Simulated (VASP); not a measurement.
Output of a VASP run:

File OSZICAR:
```
       N       E                     dE             d eps       ncg     rms          rms(c)
DAV:   1     0.123125102269E+03    0.12313E+03   -0.10804E+04   768   0.115E+03
DAV:   2    -0.453006147752E+02   -0.16843E+03   -0.16568E+03  1008   0.291E+02
DAV:   3    -0.541854937233E+02   -0.88849E+01   -0.88669E+01  1392   0.627E+01
DAV:   4    -0.543600167044E+02   -0.17452E+00   -0.17448E+00  1040   0.819E+00
DAV:   5    -0.543646427934E+02   -0.46261E-02   -0.46257E-02  1272   0.975E-01    0.180E+01
DAV:   6    -0.465797787842E+02    0.77849E+01   -0.95530E+00  1040   0.223E+01    0.882E+00
DAV:   7    -0.432130073221E+02    0.33668E+01   -0.20225E+00   888   0.104E+01    0.283E+00
DAV:   8    -0.436331337314E+02   -0.42013E+00   -0.22739E+00   984   0.999E+00    0.313E+00
DAV:   9    -0.444288577609E+02   -0.79572E+00   -0.19814E-01   832   0.401E+00    0.159E+00
DAV:  10    -0.441433734030E+02    0.28548E+00   -0.51582E-01   864   0.601E+00    0.653E-01
DAV:  11    -0.441493023400E+02   -0.59289E-02   -0.17978E-02   984   0.118E+00    0.322E-01
DAV:  12    -0.441438657972E+02    0.54365E-02   -0.55479E-03   960   0.520E-01    0.302E-01
DAV:  13    -0.441545791534E+02   -0.10713E-01   -0.10164E-02   800   0.921E-01    0.110E-01
DAV:  14    -0.441552567535E+02   -0.67760E-03   -0.15899E-03   824   0.427E-01    0.647E-02
DAV:  15    -0.441555062912E+02   -0.24954E-03   -0.93051E-04   864   0.314E-01    0.270E-02
DAV:  16    -0.441557971820E+02   -0.29089E-03   -0.50247E-04   872   0.203E-01    0.336E-02
DAV:  17    -0.441558763847E+02   -0.79203E-04   -0.53520E-05   960   0.586E-02    0.920E-03
DAV:  18    -0.441558403143E+02    0.36070E-04   -0.17987E-05  1024   0.300E-02    0.493E-03
DAV:  19    -0.441558374528E+02    0.28615E-05   -0.27382E-06   680   0.180E-02    0.331E-03
DAV:  20    -0.441558292314E+02    0.82215E-05   -0.34830E-07   512   0.641E-03    0.209E-03
DAV:  21    -0.441558263513E+02    0.28800E-05   -0.20257E-07   472   0.457E-03    0.116E-03
DAV:  22    -0.441558255259E+02    0.82543E-06   -0.62850E-08   440   0.168E-03
   1 F= -.44155826E+02 E0= -.44155826E+02  d E =-.441558E+02
```

File OUTCAR:
```
------------------------ aborting loop because EDIFF is reached ----------------------------------------
  FORCE on cell =-STRESS in cart. coord.  units (eV):
  Direction    XX          YY          ZZ          XY          YZ          ZX
  --------------------------------------------------------------------------------------
  Total        0.0055476      0.0055476      0.0065454      0.0000000      0.0000000     -0.0000000
  in kB        0.1247262      0.1247262      0.1471589      0.0000000      0.0000000     -0.0000000
  external PRESSURE =       0.1322038 kB  Pullay stress =       0.0000000 kB
  volume of cell :       71.26
      direct lattice vectors                 reciprocal lattice vectors
     1.845262030 -3.196087612  0.000000000     0.270964227 -0.156441268  0.000000000
     1.845262030  3.196087612  0.000000000     0.270964227  0.156441268  0.000000000
     0.000000000  0.000000000  6.041615201     0.000000000  0.000000000  0.165518651
 POSITION                                       TOTAL-FORCE (eV/Angst)
 -----------------------------------------------------------------------------------
      0.00000      0.00000      0.00000        -0.000000     -0.000000      0.000000
      1.84526      1.06536      1.43702        -0.000000      0.000000     -0.013948
      1.84526     -1.06536      4.60460         0.000000      0.000000      0.013948
 -----------------------------------------------------------------------------------
    total drift:                                0.000000     -0.000000      0.000000
  FREE ENERGIE OF THE ION-ELECTRON SYSTEM (eV)
  ---------------------------------------------------
  free  energy   TOTEN  =       -44.1558255259 eV

  energy  without entropy=      -44.1558255259  energy(sigma->0) =      -44.15582553

 reached required accuracy - stopping structural energy minimisation
```
(Selected blocks of OUTCAR.)

### POSCAR
```
ZrS2
1
    1.8452620298    -3.1960876116    -0.0000000000
    1.8452620298     3.1960876116    -0.0000000000
   -0.0000000000    -0.0000000000     6.0416152014
Zr S
1 2
Direct
  0.0000000000   0.0000000000   0.0000000000
  0.3333330000   0.6666670000   0.2378530909
  0.6666670000   0.3333330000   0.7621469091
```

Question: Reconstruct the remaining input files.

Answer: One answer among several that fit: the input of the run itself, r2SCAN meta-GGA, plane waves, VASP's PBE PAW potentials (set 64).

### KPOINTS
```
Automatic mesh
0
Gamma
6 6 4
0 0 0
```

### INCAR
```
SYSTEM = ZrS2
PREC = Accurate
ENCUT = 400
EDIFF = 1E-6
NELM = 100
ALGO = Normal
LREAL = .FALSE.
LASPH = .TRUE.
ISMEAR = 0
SIGMA = 0.05
METAGGA = R2SCAN
LMIXTAU = .TRUE.
LMAXMIX = 4
LWAVE = .FALSE.
LCHARG = .FALSE.
IBRION = 2
ISIF = 3
NSW = 60
EDIFFG = -0.02
```

POTCAR, in this order: Zr_sv S (PBE.64 set). Program: vasp_std.

The compound is ZrS2 in the 1T layered structure. It was relaxed first, which changed the volume by +6 %. The start is the result of an earlier pass.
